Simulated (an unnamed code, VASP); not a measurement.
# MoS2 (2H-MoS2 3 layers, 2H (AA')) in two plane-wave programs, part 2 of 2

Aim: how closely do two programs agree when they are given the same cell, functional and k mesh? Of the first pair: The structure shown is the start of the unnamed-code relaxation below; VASP solves that cell, so the two are compared at the walk's first step.

VASP 6.6.1 and the unnamed code.

So far: The starting structure; the unnamed code: relaxation, PBE with D3(BJ).

## Step 3: VASP: single point, PBE with D3(BJ), start cell, pair 1

Level of this step: PBE with D3(BJ), no spin polarisation; plane waves and PAW (S, Mo_sv) (VASP).

The same cell, functional, mesh and smearing now go to VASP, with its own data sets.

Lines of VASP's logs that name or quote its potential files are left out.

Contents of INCAR:

```
SYSTEM = MoS2
PREC = Accurate
ENCUT = 400
EDIFF = 1E-06
NELM = 120
ISMEAR = -1
SIGMA = 0.05
LREAL = .FALSE.
ALGO = Normal
GGA = PE
IVDW = 12
NBANDS = 48
LASPH = .TRUE.
LORBIT = 11
LWAVE = .FALSE.
LCHARG = .FALSE.
ISIF = 2
LDIPOL = .TRUE.
IDIPOL = 3
DIPOL = 0.5 0.5 0.5
LVHAR = .TRUE.
GGA_COMPAT = .FALSE.
EFERMI = MIDGAP
NELMDL = -8
KPAR = 2
```

Contents of POSCAR:

```
MoS2
1.0
    3.1800000000      0.0000000000      0.0000000000
   -1.5900000000      2.7539610000      0.0000000000
    0.0000000000      0.0000000000     62.5877930000
S Mo
6 3
Direct
    0.3333333333      0.6666666667      0.3738748225
    0.3333333333      0.6666666667      0.4260031665
    0.0000000000      0.0000000000      0.4739358360
    0.0000000000      0.0000000000      0.5260641640
    0.3333333333      0.6666666667      0.5739968335
    0.3333333333      0.6666666667      0.6261251775
    0.0000000000      0.0000000000      0.3999389945
    0.3333333333      0.6666666667      0.5000000000
    0.0000000000      0.0000000000      0.6000610055
```

Contents of KPOINTS:

```
Automatic mesh
0
Gamma
12 12 1
0 0 0
```

PAW data sets: S and Mo_sv (PBE family, release 64).

Launch:

```sh
$ mpirun -np 2 vasp_std
```

Numbers of over 12 decimals in the logs are rounded to 6 here.

Log:

```text
[banner, memory and clock lines left out]
running    2 mpi-ranks, on    1 nodes
 distrk:  each k-point on    1 cores,    2 groups
 distr:  one band on    1 cores,    1 groups

 POSCAR found type information on POSCAR S Mo
 POSCAR found :  2 types and       9 ions
 LDA part: xc-table for (Slater+PW92), standard interpolation
|                                                                             |
|           W    W    AA    RRRRR   N    N  II  N    N   GGGG   !!!           |
|           W    W   A  A   R    R  NN   N  II  NN   N  G    G  !!!           |
|           W    W  A    A  R    R  N N  N  II  N N  N  G       !!!           |
|           W WW W  AAAAAA  RRRRR   N  N N  II  N  N N  G  GGG   !            |
|           WW  WW  A    A  R   R   N   NN  II  N   NN  G    G                |
|           W    W  A    A  R    R  N    N  II  N    N   GGGG   !!!           |
|                                                                             |
|     One of the lattice vectors is very long (>50 A), but AMIN is rather     |
|     large. This can spoil convergence since charge sloshing might occur     |
|     along the long lattice vector. If problems with convergence are         |
|     observed, try to decrease AMIN to a smaller value (e.g. 0.01).          |
|     Note: This warning only applies if the self-consistency cycle is        |
|     used.                                                                   |
|                                                                             |

 POSCAR, INCAR and KPOINTS ok, starting setup
 FFT: planning ... GRIDC
 FFT: planning ... GRID_SOFT
 FFT: planning ... GRID
 WAVECAR not read
 entering main loop
       N       E                     dE             d eps       ncg     rms          rms(c)
DAV:   1     0.564918393399E+03    0.56492E+03   -0.35580E+04  2432   0.106E+03
DAV:   2    -0.155478552585E+02   -0.58047E+03   -0.56730E+03  2456   0.274E+02
DAV:   3    -0.681255704856E+02   -0.52578E+02   -0.51817E+02  2152   0.759E+01
DAV:   4    -0.698799739057E+02   -0.17544E+01   -0.17396E+01  2376   0.139E+01
DAV:   5    -0.699320402557E+02   -0.52066E-01   -0.51954E-01  2552   0.233E+00
DAV:   6    -0.699334153296E+02   -0.13751E-02   -0.13742E-02  2448   0.380E-01
DAV:   7    -0.699334879140E+02   -0.72584E-04   -0.72545E-04  2608   0.723E-02
DAV:   8    -0.699334900605E+02   -0.21465E-05   -0.21455E-05  2120   0.111E-02    0.369E+01
DAV:   9    -0.668775989334E+02    0.30559E+01   -0.34784E+01  1976   0.258E+01    0.160E+01
DAV:  10    -0.661805269298E+02    0.69707E+00   -0.19423E+01  2056   0.192E+01    0.969E+00
DAV:  11    -0.652221412611E+02    0.95839E+00   -0.37835E+00  2120   0.880E+00    0.380E+00
DAV:  12    -0.652718464339E+02   -0.49705E-01   -0.43347E-01  2408   0.251E+00    0.212E+00
DAV:  13    -0.652254170543E+02    0.46429E-01   -0.19073E-01  2112   0.203E+00    0.525E-01
DAV:  14    -0.652255952733E+02   -0.17822E-03   -0.13434E-02  2520   0.487E-01    0.384E-01
[...]
DAV:  21    -0.652248987130E+02   -0.38343E-04   -0.68860E-06  1944   0.701E-03    0.111E-02
DAV:  22    -0.652249509959E+02   -0.52283E-04   -0.43420E-06  1784   0.494E-03    0.774E-03
DAV:  23    -0.652249983476E+02   -0.47352E-04   -0.18695E-06  1544   0.411E-03    0.226E-03
DAV:  24    -0.652250248740E+02   -0.26526E-04   -0.68258E-07  1416   0.247E-03    0.223E-03
DAV:  25    -0.652250446750E+02   -0.19801E-04   -0.28649E-07  1312   0.137E-03    0.167E-03
DAV:  26    -0.652250518887E+02   -0.72137E-05   -0.13308E-07  1272   0.932E-04    0.659E-04
DAV:  27    -0.652250582639E+02   -0.63752E-05   -0.14086E-07  1288   0.940E-04    0.610E-04
DAV:  28    -0.652250588662E+02   -0.60228E-06   -0.58951E-09  1120   0.396E-04
   1 F= -.68620521E+02 E0= -.68620521E+02  d E =-.845257E-06
```

From OUTCAR (step 3):

```text
ion  position               nearest neighbor table
   1  0.333  0.667  0.374-   7 2.46   7 2.46   7 2.46
   2  0.333  0.667  0.426-   7 2.46   7 2.46   7 2.46
   3  0.000  0.000  0.474-   8 2.46   8 2.46   8 2.46
   4  0.000  0.000  0.526-   8 2.46   8 2.46   8 2.46
   5  0.333  0.667  0.574-   9 2.46   9 2.46   9 2.46
   6  0.333  0.667  0.626-   9 2.46   9 2.46   9 2.46
   7  0.000  0.000  0.400-   1 2.46   2 2.46   1 2.46   2 2.46   1 2.46   2 2.46
   8  0.333  0.667  0.500-   3 2.46   4 2.46   3 2.46   4 2.46   3 2.46   4 2.46
   9  0.000  0.000  0.600-   6 2.46   5 2.46   6 2.46   5 2.46   6 2.46   5 2.46

  LATTYP: Found a hexagonal cell.
 ALAT       =     3.1800000000
 C/A-ratio  =    19.6816959119

 Subroutine GETGRP returns: Found 12 space group operations
 (whereof 12 operations were pure point group operations)

The static configuration has the point symmetry D_3h.

 Found     19 irreducible k-points:

   k-points           NKPTS =     19   k-points in BZ     NKDIM =     19   number of bands    NBANDS=     48

   dimension x,y,z NGX =    24 NGY =   24 NGZ =  420
   dimension x,y,z NGXF=    48 NGYF=   48 NGZF=  840

   ENCUT  =  400.0 eV  29.40 Ry    5.42 a.u.   5.19  5.19102.06*2*pi/ulx,y,z

   NELECT =      78.0000    total number of electrons

 k-points in reciprocal lattice and weights: Automatic mesh
   0.00000000  0.00000000  0.00000000       0.007
   0.08333333  0.00000000  0.00000000       0.042
   0.16666667 -0.00000000  0.00000000       0.042
   0.25000000  0.00000000  0.00000000       0.042
   0.33333333  0.00000000  0.00000000       0.042
   0.41666667 -0.00000000  0.00000000       0.042
   0.50000000  0.00000000  0.00000000       0.021
   0.08333333  0.08333333  0.00000000       0.042
   0.16666667  0.08333333  0.00000000       0.083
[...]
0.33333333  0.25000000  0.00000000       0.083
   0.33333333  0.33333333  0.00000000       0.014

 dipolmoment           0.000000      0.000000     -0.000000 electrons x Angstroem

 average (electrostatic) potential at core
       1 -93.4076       2 -93.4247       3 -93.4292       4 -93.4292       5 -93.4247
       6 -93.4076       7 -83.8111       8 -83.8121       9 -83.8111

 E-fermi :  -1.2909

 k-point     1 :       0.0000    0.0000    0.0000
  band No.  band energies     occupation
    ...
     35      -3.3372      2.00000
     36      -3.3298      2.00000
     37      -2.6183      2.00000
     38      -2.0968      2.00000
     39      -1.8047      1.99993
     40       0.5445      0.00000
     41       0.5445      0.00000
     42       0.5508      0.00000
     43       0.5509      0.00000
     44       0.5854      0.00000
    ...

 k-point     2 :       0.0833    0.0000    0.0000
  band No.  band energies     occupation
    ...
     35      -3.2627      2.00000
     36      -2.9927      2.00000
     37      -2.6108      2.00000
     38      -2.1650      2.00000
     39      -1.9487      2.00000
     40       0.3876      0.00000
     41       0.4061      0.00000
     42       0.4316      0.00000
     43       0.4370      0.00000
     44       0.4677      0.00000
    ...

 k-point     3 :       0.1667   -0.0000    0.0000
  band No.  band energies     occupation
    ...
     35      -3.3083      2.00000
     36      -3.0143      2.00000
     37      -2.6866      2.00000
     38      -2.4732      2.00000
     39      -2.3910      2.00000
     40      -0.1606      0.00000
     41      -0.0238      0.00000
     42       0.1632      0.00000
     43       0.2298      0.00000
     44       0.3135      0.00000
    ...

 Edisp (eV)   -3.39546

  Total      -6.73449    -6.73449   -13.14667     0.00000     0.00000    -0.00000
  in kB     -19.68524   -19.68524   -38.42837     0.00000     0.00000    -0.00000
  external pressure =      -25.93 kB  Pullay stress =        0.00 kB

  energy-cutoff  :      400.00
  volume of cell :      548.12
      direct lattice vectors                 reciprocal lattice vectors
     3.180000000  0.000000000  0.000000000     0.314465409  0.181556674  0.000000000
    -1.590000000  2.753961000  0.000000000     0.000000000  0.363113348  0.000000000
     0.000000000  0.000000000 62.587793000     0.000000000  0.000000000  0.015977557

 POSITION                                       TOTAL-FORCE (eV/Angst)
 -----------------------------------------------------------------------------------
     -0.00000      1.83597     23.40000         0.000000      0.000000      1.258096
     -0.00000      1.83597     26.66260         0.000000      0.000000     -1.238033
      0.00000      0.00000     29.66260         0.000000     -0.000000      1.252563
      0.00000      0.00000     32.92520         0.000000      0.000000     -1.252563
     -0.00000      1.83597     35.92519        -0.000000      0.000000      1.238033
     -0.00000      1.83597     39.18779         0.000000      0.000000     -1.258096
      0.00000      0.00000     25.03130        -0.000000      0.000000      0.024336
     -0.00000      1.83597     31.29390         0.000000     -0.000000      0.000000
      0.00000      0.00000     37.55649        -0.000000      0.000000     -0.024336
 -----------------------------------------------------------------------------------
    total drift:                                0.000001      0.000002     -0.000000

  FREE ENERGIE OF THE ION-ELECTRON SYSTEM (eV)
  ---------------------------------------------------
  free  energy   TOTEN  =       -68.6205209879 eV

  energy  without entropy=      -68.6205201426  energy(sigma->0) =      -68.62052057

 vacuum level on the upper side and lower side of the slab         3.731         3.731

 total charge
# of ion       s       p       d       tot
------------------------------------------
    1        1.365   2.308   0.000   3.673
    2        1.367   2.307   0.000   3.674
    3        1.367   2.306   0.000   3.673
    4        1.367   2.306   0.000   3.673
    5        1.367   2.307   0.000   3.674
    6        1.365   2.308   0.000   3.673
    7        2.275   6.198   3.859  12.333
    8        2.275   6.198   3.861  12.334
    9        2.275   6.198   3.859  12.333
--------------------------------------------------
tot         15.023  32.438  11.580  59.040

[... 3 further parts left out ...]
```

This run has no spin polarisation, so a moment on Mo, if there is one, isn't seen.

## Step 4: Differences

Known differences besides the potentials themselves: the unnamed code cuts the interaction across the vacuum, VASP repeats the sheet with a dipole correction (LDIPOL); the cutoff is 420 eV in the unnamed code and 400 eV in VASP. Total energies have different zeros and are not compared.

Forces (eV/Å; atoms numbered as in POSCAR):

| atom | unnamed code x, y, z | VASP x, y, z |
| --- | --- | --- |
| S1 | 0.000, 0.000, 1.254 | 0.000, 0.000, 1.258 |
| S2 | 0.000, 0.000, -1.233 | 0.000, 0.000, -1.238 |
| S3 | 0.000, 0.000, 1.247 | 0.000, 0.000, 1.253 |
| S4 | 0.000, 0.000, -1.247 | 0.000, 0.000, -1.253 |
| S5 | 0.000, 0.000, 1.233 | 0.000, 0.000, 1.238 |
| S6 | 0.000, 0.000, -1.254 | 0.000, 0.000, -1.258 |
| Mo7 | 0.000, 0.000, 0.025 | 0.000, 0.000, 0.024 |
| Mo8 | 0.000, 0.000, 0.000 | 0.000, 0.000, 0.000 |
| Mo9 | 0.000, 0.000, -0.025 | 0.000, 0.000, -0.024 |

The forces differ by 2.3 meV/Å r.m.s., which is 0.4 % of the r.m.s. force of 0.589 eV/Å (both taken over all components). Where the cell holds vacuum, a pressure given here is an average over it and none of the material.

## Step 5: unnamed code: relaxation, PBE with D3(BJ)

This run makes the geometry at which the two programs are then compared.

The structure compared here is the end of the unnamed-code relaxation.

This is the run of step 2 again, met here at its other cell.

## Step 6: VASP: single point, PBE with D3(BJ), relaxed cell, pair 2

The same cell, functional, mesh and smearing now go to VASP, with its own data sets.

INCAR is that of step 3.

Contents of POSCAR:

```
MoS2
1.0
    3.1509787748      0.0000000000      0.0000000000
   -1.5754893874      2.7288276657      0.0000000000
    0.0000000000      0.0000000000     62.5877932160
S Mo
6 3
Direct
    0.3333333333      0.6666666667      0.3782099766
    0.3333333333      0.6666666667      0.4282806950
    0.0000000000      0.0000000000      0.4749900884
    0.0000000000      0.0000000000      0.5250099116
    0.3333333333      0.6666666667      0.5717193050
    0.3333333333      0.6666666667      0.6217900234
    0.0000000000      0.0000000000      0.4032589613
    0.3333333333      0.6666666667      0.5000000000
    0.0000000000      0.0000000000      0.5967410387
```

KPOINTS is that of step 3.

Launch:

```sh
$ mpirun -np 2 vasp_std
```

Log:

```text
[banner, memory and clock lines left out]
running    2 mpi-ranks, on    1 nodes
[...]
LDA part: xc-table for (Slater+PW92), standard interpolation
 [... a notice as in an earlier step ...]

 POSCAR, INCAR and KPOINTS ok, starting setup
[...]
entering main loop
       N       E                     dE             d eps       ncg     rms          rms(c)
DAV:   1     0.573411615882E+03    0.57341E+03   -0.35597E+04  2432   0.106E+03
DAV:   2    -0.162004087044E+02   -0.58961E+03   -0.57707E+03  2464   0.276E+02
DAV:   3    -0.680256155728E+02   -0.51825E+02   -0.51112E+02  2144   0.764E+01
DAV:   4    -0.696954629295E+02   -0.16698E+01   -0.16561E+01  2352   0.138E+01
[...]
DAV:  27    -0.653843434013E+02   -0.40777E-05   -0.49176E-08  1208   0.677E-04    0.355E-04
DAV:  28    -0.653843459027E+02   -0.25015E-05   -0.42935E-08  1216   0.566E-04    0.304E-04
DAV:  29    -0.653843461152E+02   -0.21243E-06    0.17873E-09  1112   0.253E-04
   1 F= -.68944703E+02 E0= -.68944702E+02  d E =-.177613E-05
```

From OUTCAR (step 6):

```text
 Edisp (eV)   -3.56036

  Total      -0.38823    -0.38823    -0.42834     0.00000     0.00000     0.00000
  in kB      -1.15582    -1.15582    -1.27524     0.00000     0.00000     0.00000
  external pressure =       -1.20 kB  Pullay stress =        0.00 kB

 POSITION                                       TOTAL-FORCE (eV/Angst)
 -----------------------------------------------------------------------------------
     -0.00000      1.81922     23.67133         0.000000     -0.000000      0.007996
     -0.00000      1.81922     26.80514        -0.000000     -0.000000     -0.007117
      0.00000      0.00000     29.72858         0.000000     -0.000000      0.007617
      0.00000      0.00000     32.85921         0.000000      0.000000     -0.007617
     -0.00000      1.81922     35.78265        -0.000000      0.000000      0.007117
     -0.00000      1.81922     38.91647        -0.000000     -0.000000     -0.007996
      0.00000      0.00000     25.23909         0.000000      0.000000     -0.002192
     -0.00000      1.81922     31.29390         0.000000     -0.000000      0.000000
      0.00000      0.00000     37.34870        -0.000000      0.000000      0.002192
 -----------------------------------------------------------------------------------
    total drift:                                0.000001     -0.000000     -0.000000

  FREE ENERGIE OF THE ION-ELECTRON SYSTEM (eV)
  ---------------------------------------------------
  free  energy   TOTEN  =       -68.9447030648 eV

  energy  without entropy=      -68.9447012887  energy(sigma->0) =      -68.94470218

[... 1 part as in an earlier step ...]

[... 2 further parts left out ...]
[key lines of the parts left out:]
E-fermi :  -1.0265
```

## Step 7: Side by side

The two programs side by side:

| quantity | unnamed code | VASP | difference |
| --- | --- | --- | --- |
| gap on the k mesh (eV) | 1.007 | 1.022 | -0.015 |

The largest component of a force difference here is 11 meV/Å. A gap on the mesh is an upper bound, since the band edges may lie between its points. Where the cell holds vacuum, a pressure given here is an average over it and none of the material.

## Step 8: Outcome

| Item | Value |
| --- | --- |
| r.m.s. force difference (single point, PBE with D3(BJ), start cell, pair 1) | 0.40 % of the r.m.s. force |
| difference in gap on the k mesh (single point, PBE with D3(BJ), relaxed cell, pair 2) | -0.015 eV |

**Reading.** The difference in gap on the k mesh is -0.015 eV (single point, PBE with D3(BJ), relaxed cell, pair 2), within the 0.08 eV picked in this series as the mark of a large difference. How closely two codes agree says nothing of how well the functional describes the real material.

[Lines on the potential files, build, host, timing and source positions are cut from VASP's logs without a mark.]

[Logs are printed without paths, hosts, clocks, repeated set-up lines and the standing remarks that a program may print on its own settings, such as how far it seeks lower states.]

[Hosts, paths, dates, database ids (printed as entryN), source tags and the programs' standing remarks are cut or masked in the printed files.]

[VASP runs that did not converge can be left out without a line of their own.]
